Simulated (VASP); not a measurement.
# CdTe (F-43m): a series in a change of volume

How do the elastic response and the band edges of CdTe follow a change of volume?

Calculated with VASP 6.6.1; LDA; plane waves and PAW (Cd, Te), in the first sound run; inputs show where later runs differ.

## 1. The starting structure

It takes space group F-43m (No. 216, cubic). The conventional cell has a = 6.481 Å, b = 6.481 Å, c = 6.481 Å, α = 90.00°, β = 90.00°, γ = 90.00°. Nearest to Cd lie 4 Te at 2.81 Å. Nearest to Te lie 4 Cd at 2.81 Å. Farther neighbours and most contacts between anions are not listed.

## 2. Relax the crystal, LDA

The series starts from the cell that this level prefers, so that zero strain is near zero stress.

This step took 2 runs in a row; the last is shown.

Level: LDA; plane waves and PAW (Cd, Te).

The input, INCAR:

```
SYSTEM = CdTe
PREC = Accurate
ENCUT = 450
EDIFF = 1E-07
NELM = 120
ISMEAR = 0
SIGMA = 0.02
LREAL = .FALSE.
ALGO = Normal
GGA = CA
NBANDS = 15
LASPH = .TRUE.
LORBIT = 11
LWAVE = .FALSE.
LCHARG = .FALSE.
KPAR = 16
IBRION = 2
NSW = 40
ISIF = 3
EDIFFG = -0.005
POTIM = 0.4
```

The input, POSCAR:

```
CdTe
1.0
    0.0000000000      3.2089821091      3.2089821091
    3.2089821091      0.0000000000      3.2089821091
    3.2089821091      3.2089821091      0.0000000000
Cd Te
1 1
Direct
    0.0000000000      0.0000000000      0.0000000000
    0.2500000000      0.2500000000      0.2500000000
```

The input, KPOINTS:

```
Automatic mesh
0
Gamma
8 8 8
0 0 0
```

PAW data sets: Cd and Te (LDA family, release 64).

Launch:

```
mpirun -np 16 vasp_std
```

The program printed:

```text
[banner, memory and clock lines left out]
running   16 mpi-ranks, on    1 nodes
[...]
|                                                                             |
|           W    W    AA    RRRRR   N    N  II  N    N   GGGG   !!!           |
|           W    W   A  A   R    R  NN   N  II  NN   N  G    G  !!!           |
|           W    W  A    A  R    R  N N  N  II  N N  N  G       !!!           |
|           W WW W  AAAAAA  RRRRR   N  N N  II  N  N N  G  GGG   !            |
|           WW  WW  A    A  R   R   N   NN  II  N   NN  G    G                |
|           W    W  A    A  R    R  N    N  II  N    N   GGGG   !!!           |
|                                                                             |
|     For optimal performance we recommend to set                             |
|       NCORE = 2 up to number-of-cores-per-socket                            |
|     NCORE specifies how many cores store one orbital (NPAR=cpu/NCORE).      |
|     This setting can greatly improve the performance of VASP for DFT.       |
[...]
DAV:   4    -0.629292908154E+01   -0.35194E-01   -0.35191E-01  1298   0.418E+00
[...]
DAV:  11    -0.605062394989E+01   -0.39073E-05   -0.20771E-05  1089   0.409E-02    0.319E-02
DAV:  12    -0.605062297955E+01    0.97034E-06   -0.21116E-06   998   0.121E-02    0.158E-02
DAV:  13    -0.605062291535E+01    0.64203E-07   -0.55036E-07  1017   0.340E-03
   1 F= -.60506229E+01 E0= -.60506229E+01  d E =-.605062E+01
[...]
N       E                     dE             d eps       ncg     rms          rms(c)
DAV:   1    -0.605075524936E+01   -0.13227E-03   -0.24533E-03  1038   0.600E-01    0.856E-02
DAV:   2    -0.605063910093E+01    0.11615E-03   -0.29544E-04  1003   0.256E-01    0.277E-02
DAV:   3    -0.605062797634E+01    0.11125E-04   -0.24067E-05  1017   0.491E-02    0.231E-02
DAV:   4    -0.605062611640E+01    0.18599E-05   -0.28907E-06   989   0.124E-02    0.382E-03
DAV:   5    -0.605062602084E+01    0.95560E-07   -0.28256E-07   946   0.684E-03
   2 F= -.60506260E+01 E0= -.60506260E+01  d E =-.310550E-05
 trial-energy change:   -0.000003  1 .order   -0.000004   -0.000013    0.000004
 step:   0.6571(harm=  0.7447)  dis= 0.00000  next Energy=    -6.050627 (dE=-0.391E-05)
 reached required accuracy - stopping structural energy minimisation
```

Run time: 4 s. Hardware: 16 MPI ranks of Intel Xeon 6975P-C (Granite Rapids), shared host; peak memory 3 GiB; 55 s of CPU time.

The logs omit lines about the potential files and the build; timing stands in the text.

OUTCAR, selected parts (step 2):

```text
  Total        0.0051086      0.0051086      0.0051086      0.0000000     -0.0000000     -0.0000000
  in kB        0.1239534      0.1239534      0.1239534      0.0000000     -0.0000000     -0.0000000
  external PRESSURE =       0.1239534 kB  Pullay stress =       0.0000000 kB

 POSITION                                       TOTAL-FORCE (eV/Angst)
 -----------------------------------------------------------------------------------
      0.00000      0.00000      0.00000         0.000000     -0.000000     -0.000000
      1.60403      1.60403      1.60403        -0.000000      0.000000      0.000000
 -----------------------------------------------------------------------------------
    total drift:                                0.000000      0.000000      0.000000

  FREE ENERGIE OF THE ION-ELECTRON SYSTEM (eV)
  ---------------------------------------------------
  free  energy   TOTEN  =        -6.0506260208 eV

  energy  without entropy=       -6.0506260208  energy(sigma->0) =       -6.05062602

 reached required accuracy - stopping structural energy minimisation

[... 3 further parts left out ...]
[key lines of the parts left out:]
E-fermi :   2.5537
```

Read from the output:

- energy(sigma→0) of the program: -6.0506 eV
- stress, compression positive: xx, yy, zz 0.01, 0.01, 0.01 GPa
- volume: 66.032 Å³
- ionic steps: 2

## 3. Relax at fixed volume, LDA

One member in full: the volume is scaled by 1.06, and the cell is held.

Level: LDA; plane waves and PAW (Cd, Te).

INCAR, as its differences from that of step 2:

```diff
@@ -15,7 +15,8 @@
 LCHARG = .FALSE.
-KPAR = 16
+KPAR = 4
 IBRION = 2
 NSW = 40
-ISIF = 3
-EDIFFG = -0.005
+ISIF = 2
+EDIFFG = -0.004
 POTIM = 0.4
+MAXMIX = 40
```

The input, POSCAR:

```
CdTe
1.0
    0.0000000000      3.2709783885      3.2709783885
    3.2709783885      0.0000000000      3.2709783885
    3.2709783885      3.2709783885      0.0000000000
Cd Te
1 1
Direct
    0.0000000000      0.0000000000      0.0000000000
    0.2500000000      0.2500000000      0.2500000000
```

KPOINTS is that of step 2.

Launch:

```
mpirun -np 4 vasp_std
```

The program printed:

```text
[banner, memory and clock lines left out]
running    4 mpi-ranks, on    1 nodes
[...]
LDA part: xc-table for (Slater(with rela. corr.)+CA(PZ))
 , standard interpolation
 POSCAR, INCAR and KPOINTS ok, starting setup
[...]
entering main loop
       N       E                     dE             d eps       ncg     rms          rms(c)
DAV:   1     0.964744011664E+02    0.96474E+02   -0.76807E+03   878   0.928E+02
DAV:   2    -0.260017153281E+01   -0.99075E+02   -0.94792E+02  1024   0.241E+02
DAV:   3    -0.622980423545E+01   -0.36296E+01   -0.36232E+01  1038   0.485E+01
DAV:   4    -0.626513827801E+01   -0.35334E-01   -0.35332E-01  1319   0.419E+00
[...]
DAV:  11    -0.602242770253E+01   -0.43533E-05   -0.17679E-05  1038   0.323E-02    0.279E-02
DAV:  12    -0.602242690387E+01    0.79866E-06   -0.16829E-06  1032   0.903E-03    0.148E-02
DAV:  13    -0.602242686930E+01    0.34566E-07   -0.37469E-07  1024   0.271E-03
   1 F= -.60224269E+01 E0= -.60224269E+01  d E =-.602243E+01
[...]
reached required accuracy - stopping structural energy minimisation
```

Elapsed: 3.2 s, on 4 MPI ranks; peak memory 0.63 GiB; 11 s of CPU time.

Parts of OUTCAR (step 3):

```text
  Total       -1.0289344     -1.0289344     -1.0289344      0.0000000      0.0000000     -0.0000000
  in kB      -23.5524053    -23.5524053    -23.5524053      0.0000000      0.0000000     -0.0000000
  external PRESSURE =     -23.5524053 kB  Pullay stress =       0.0000000 kB

 POSITION                                       TOTAL-FORCE (eV/Angst)
 -----------------------------------------------------------------------------------
      0.00000      0.00000      0.00000        -0.000000     -0.000000     -0.000000
      1.63549      1.63549      1.63549         0.000000      0.000000      0.000000
 -----------------------------------------------------------------------------------
    total drift:                               -0.000000     -0.000000     -0.000000

  FREE ENERGIE OF THE ION-ELECTRON SYSTEM (eV)
  ---------------------------------------------------
  free  energy   TOTEN  =        -6.0224268693 eV

  energy  without entropy=       -6.0224268693  energy(sigma->0) =       -6.02242687

[... 2 parts as in an earlier step ...]

[... 2 further parts left out ...]
[key lines of the parts left out:]
E-fermi :   1.9811
```

Read from the output:

```
energy(sigma→0) of the program : -6.0224 eV
stress, compression positive   : xx, yy, zz -2.36, -2.36, -2.36 GPa
ionic steps                    : 1
```

## 4. Band edges, TB-mBJ with spin-orbit coupling

Short lines in KPOINTS_OPT sample the zone centre, for masses, and the other valleys.

Level: TB-mBJ, spin-orbit coupling; plane waves and PAW (Cd, Te).

TB-mBJ has no energy functional, so the total energy, stress and pressure in this output mean nothing.

The input, INCAR:

```
SYSTEM = CdTe
PREC = Accurate
ENCUT = 450
EDIFF = 1E-06
NELM = 150
ISMEAR = 0
SIGMA = 0.02
LREAL = .FALSE.
ALGO = Normal
METAGGA = MBJ
LASPH = .TRUE.
LNONCOLLINEAR = .TRUE.
MAGMOM = 0 0 0 0 0 0
NBANDS = 28
GGA_COMPAT = .FALSE.
LSORBIT = .TRUE.
LWAVE = .FALSE.
LCHARG = .FALSE.
KPAR = 4
```

POSCAR is that of step 3.

The input, KPOINTS:

```
Automatic mesh
0
Gamma
7 7 7
0 0 0
```

The input, KPOINTS_OPT:

```
Line mode
6
Line-mode
Reciprocal
  0.00000000   0.00000000   0.00000000
  0.02602962   0.02602962  -0.00000000

  0.00000000   0.00000000   0.00000000
 -0.00000000  -0.02602962  -0.02602962

  0.31000000   0.31000000   0.00000000
  0.50000000   0.50000000   0.00000000

  0.00000000   0.31000000   0.31000000
  0.00000000   0.50000000   0.50000000

  0.45000000   0.45000000   0.45000000
  0.50000000   0.50000000   0.50000000

  0.45000000   0.00000000   0.00000000
  0.50000000   0.00000000   0.00000000

  0.42500000   0.42500000   0.00000000
  0.42500000   0.45102962   0.02602962

  0.50000000   0.50000000   0.50000000
  0.48159428   0.51840572   0.50000000
```

Launch:

```
mpirun -np 4 vasp_ncl
```

The program printed:

```text
[banner, memory and clock lines left out]
running    4 mpi-ranks, on    1 nodes
[...]
|                                                                             |
|               ----> ADVICE to this user running VASP <----                  |
|                                                                             |
|     You enforced a specific xc type in the INCAR file but a different       |
|     [... a line on the potential file left out ...]
|     I HOPE YOU KNOW WHAT YOU ARE DOING!                                     |
|                                                                             |

 LDA part: xc-table for (None), standard interpolation
 POSCAR, INCAR and KPOINTS ok, starting setup
[...]
entering main loop
       N       E                     dE             d eps       ncg     rms          rms(c)
DAV:   1    -0.466677333488E+02   -0.46668E+02   -0.74914E+03  1688   0.993E+02
DAV:   2    -0.152067946979E+03   -0.10540E+03   -0.10171E+03  1876   0.268E+02
DAV:   3    -0.156871174303E+03   -0.48032E+01   -0.47743E+01  1968   0.579E+01
DAV:   4    -0.156927383154E+03   -0.56209E-01   -0.56185E-01  1988   0.556E+00
[...]
DAV:  42    -0.155579635091E+03    0.19558E-05   -0.10906E-11   864   0.252E-05    0.147E-05
DAV:  43    -0.155579631641E+03    0.34503E-05   -0.82439E-12   864   0.189E-05    0.233E-06
DAV:  44    -0.155579630848E+03    0.79303E-06   -0.27010E-12   864   0.136E-05
   1 F= -.15557963E+03 E0= -.15557963E+03  d E =-.405880E-11  mag=    -0.0000     0.0000    -0.0000
 Start KPOINTS_OPT (optional k-point list driver)
k-point batch [1-30\48]
       N       E                     dE             ncg
DAV:   1     0.130210222676E+04   -0.62356E+04     1696
DAV:   2    -0.188866208039E+04   -0.31908E+04     1892
DAV:   3    -0.203724701592E+04   -0.14858E+03     1920
DAV:   4    -0.203918203026E+04   -0.19350E+01     2200
DAV:   5    -0.203920564337E+04   -0.23613E-01     1908
DAV:   6    -0.203920638996E+04   -0.74659E-03     2112
DAV:   7    -0.203920641513E+04   -0.25165E-04     1904
DAV:   8    -0.203920641620E+04   -0.10776E-05     1500
DAV:   9    -0.203920641626E+04   -0.59245E-07     1200
k-point batch [31-48\48]
       N       E                     dE             ncg
DAV:   1     0.565093673613E+04   -0.72782E+04     1024
DAV:   2     0.377794116055E+04   -0.18730E+04     1112
DAV:   3     0.369362762430E+04   -0.84314E+02     1208
DAV:   4     0.369275348399E+04   -0.87414E+00     1256
DAV:   5     0.369273602394E+04   -0.17460E-01     1156
DAV:   6     0.369273541516E+04   -0.60878E-03     1240
DAV:   7     0.369273538948E+04   -0.25681E-04     1140
DAV:   8     0.369273538835E+04   -0.11298E-05      960
DAV:   9     0.369273538830E+04   -0.52654E-07      744
```

The job ended after 84 s (4 MPI ranks; peak memory 1.8 GiB; 5.5 min of CPU time).

OUTCAR, selected parts (step 4):

```text
  LATTYP: Found a face centered cubic cell.
 ALAT       =     6.5419567770

 Subroutine GETGRP returns: Found 24 space group operations
 (whereof 24 operations were pure point group operations)

The static configuration has the point symmetry T_d .

 Found     30 irreducible k-points:

   k-points           NKPTS =     30   k-points in BZ     NKDIM =     30   number of bands    NBANDS=     28

   dimension x,y,z NGX =    32 NGY =   32 NGZ =   32
   dimension x,y,z NGXF=    64 NGYF=   64 NGZF=   64

   ENCUT  =  450.0 eV  33.07 Ry    5.75 a.u.   8.00  8.00  8.00*2*pi/ulx,y,z

   NELECT =      18.0000    total number of electrons

 E-fermi :   2.6182

 k-point     1 :       0.0000    0.0000    0.0000
  band No.  band energies     occupation
    ...
     14       1.7249      1.00000
     15       2.5367      1.00000
     16       2.5367      1.00000
     17       2.5367      1.00000
     18       2.5367      1.00000
     19       4.0150      0.00000
     20       4.0150      0.00000
     21       7.2725      0.00000
     22       7.2725      0.00000
     23       7.5591      0.00000
    ...

 k-point     2 :       0.1429    0.0000    0.0000
  band No.  band energies     occupation
    ...
     14       1.0334      1.00000
     15       1.9532      1.00000
     16       1.9532      1.00000
     17       2.3807      1.00000
     18       2.3947      1.00000
     19       4.7806      0.00000
     20       4.7806      0.00000
     21       7.4807      0.00000
     22       7.4807      0.00000
     23       7.6586      0.00000
    ...

  Total      -15.0089794    -15.0089794    -15.0089794      0.0000000      0.0000000     -0.0000000
  in kB     -343.5569393   -343.5569393   -343.5569393      0.0000000      0.0000000     -0.0000000
  external PRESSURE =    -343.5569393 kB  Pullay stress =       0.0000000 kB

 POSITION                                       TOTAL-FORCE (eV/Angst)
 -----------------------------------------------------------------------------------
      0.00000      0.00000      0.00000        -0.000000     -0.000000     -0.000000
      1.63549      1.63549      1.63549         0.000000      0.000000      0.000000
 -----------------------------------------------------------------------------------
    total drift:                                0.000000      0.000000      0.000000

  FREE ENERGIE OF THE ION-ELECTRON SYSTEM (eV)
  ---------------------------------------------------
  free  energy   TOTEN  =      -155.5796308480 eV

  energy  without entropy=     -155.5796308480  energy(sigma->0) =     -155.57963085

 Spin-Orbit-Coupling matrix elements
 Ion:    1  E_soc:     -0.0565306
 Ion:    2  E_soc:     -0.1887495

[... 1 part as in an earlier step ...]

[... 7 further parts left out ...]
```

## 5. Band edges, r2SCAN

Short lines in KPOINTS_OPT sample the zone centre, for masses, and the other valleys.

Level: r2SCAN; plane waves and PAW (Cd, Te).

The input, INCAR:

```
SYSTEM = CdTe
PREC = Accurate
ENCUT = 450
EDIFF = 1E-06
NELM = 100
ISMEAR = 0
SIGMA = 0.02
LREAL = .FALSE.
ALGO = Normal
METAGGA = R2SCAN
LASPH = .TRUE.
NBANDS = 14
LWAVE = .FALSE.
LCHARG = .FALSE.
KPAR = 4
```

POSCAR is that of step 4.

KPOINTS is that of step 4.

KPOINTS_OPT is that of step 4.

Launch:

```
mpirun -np 4 vasp_std
```

The program printed:

```text
[banner, memory and clock lines left out]
running    4 mpi-ranks, on    1 nodes
[...]
[... a notice as in an earlier step ...]

 LDA part: xc-table for (None), standard interpolation
 POSCAR, INCAR and KPOINTS ok, starting setup
[...]
entering main loop
       N       E                     dE             d eps       ncg     rms          rms(c)
DAV:   1    -0.695935941088E+03   -0.69594E+03   -0.79092E+03   576   0.101E+03
DAV:   2    -0.791708967654E+03   -0.95773E+02   -0.92478E+02   662   0.256E+02
DAV:   3    -0.795193246391E+03   -0.34843E+01   -0.34790E+01   680   0.515E+01
DAV:   4    -0.795220019389E+03   -0.26773E-01   -0.26772E-01   802   0.419E+00
[...]
DAV:  12    -0.790732586040E+03   -0.63058E-05   -0.54034E-05   626   0.984E-02    0.279E-02
DAV:  13    -0.790732588390E+03   -0.23493E-05   -0.10109E-05   602   0.303E-02    0.615E-03
DAV:  14    -0.790732588670E+03   -0.28051E-06   -0.86671E-07   364   0.142E-02
   1 F= -.79073259E+03 E0= -.79073259E+03  d E =-.724236E-15
 Start KPOINTS_OPT (optional k-point list driver)
k-point batch [1-20\48]
       N       E                     dE             ncg
DAV:   1     0.652393991423E+03   -0.33474E+04      560
DAV:   2    -0.144119555790E+04   -0.20936E+04      662
DAV:   3    -0.152268585561E+04   -0.81490E+02      614
DAV:   4    -0.152333553795E+04   -0.64968E+00      796
DAV:   5    -0.152333838314E+04   -0.28452E-02      620
DAV:   6    -0.152333847220E+04   -0.89060E-04      780
DAV:   7    -0.152333847256E+04   -0.36899E-06      474
[...]
k-point batch [41-48\48]
       N       E                     dE             ncg
DAV:   1     0.545043812410E+04   -0.34967E+04      232
DAV:   2     0.465940312217E+04   -0.79104E+03      248
DAV:   3     0.462970525951E+04   -0.29698E+02      302
DAV:   4     0.462947609831E+04   -0.22916E+00      306
DAV:   5     0.462947549622E+04   -0.60209E-03      290
DAV:   6     0.462947548688E+04   -0.93395E-05      320
DAV:   7     0.462947548681E+04   -0.77331E-07      208
```

The job ended after 13 s (4 MPI ranks; peak memory 0.77 GiB).

From OUTCAR (step 5):

```text
  Total        0.0663245      0.0663245      0.0663245      0.0000000      0.0000000     -0.0000000
  in kB        1.5181739      1.5181739      1.5181739      0.0000000      0.0000000     -0.0000000
  external PRESSURE =       1.5181739 kB  Pullay stress =       0.0000000 kB

 POSITION                                       TOTAL-FORCE (eV/Angst)
 -----------------------------------------------------------------------------------
      0.00000      0.00000      0.00000         0.000000      0.000000      0.000000
      1.63549      1.63549      1.63549        -0.000000     -0.000000     -0.000000
 -----------------------------------------------------------------------------------
    total drift:                               -0.000003     -0.000003     -0.000003

  FREE ENERGIE OF THE ION-ELECTRON SYSTEM (eV)
  ---------------------------------------------------
  free  energy   TOTEN  =      -790.7325886701 eV

  energy  without entropy=     -790.7325886701  energy(sigma->0) =     -790.73258867

[... 1 part as in an earlier step ...]

[... 2 further parts left out ...]
[key lines of the parts left out:]
E-fermi :   2.0431
```

Numbers from this step:

* energy(sigma→0) of the program: -790.7326 eV
* stress, compression positive: xx, yy, zz 0.15, 0.15, 0.15 GPa

The run ends at a pressure of 0.15 GPa.

(Part 1 of 2 ends here.)

[Lines on the potential files, build, host, timing and source positions are cut from VASP's logs without a mark.]

[Logs are printed without paths, hosts, clocks, repeated set-up lines and the standing remarks that a program may print on its own settings, such as how far it seeks lower states.]

[Hosts, paths, dates, database ids (printed as entryN), source tags and the programs' standing remarks are cut or masked in the printed files.]

[In band tables of VASP the shares of atoms and orbitals are scaled to a sum of 1 inside the atoms' spheres.]
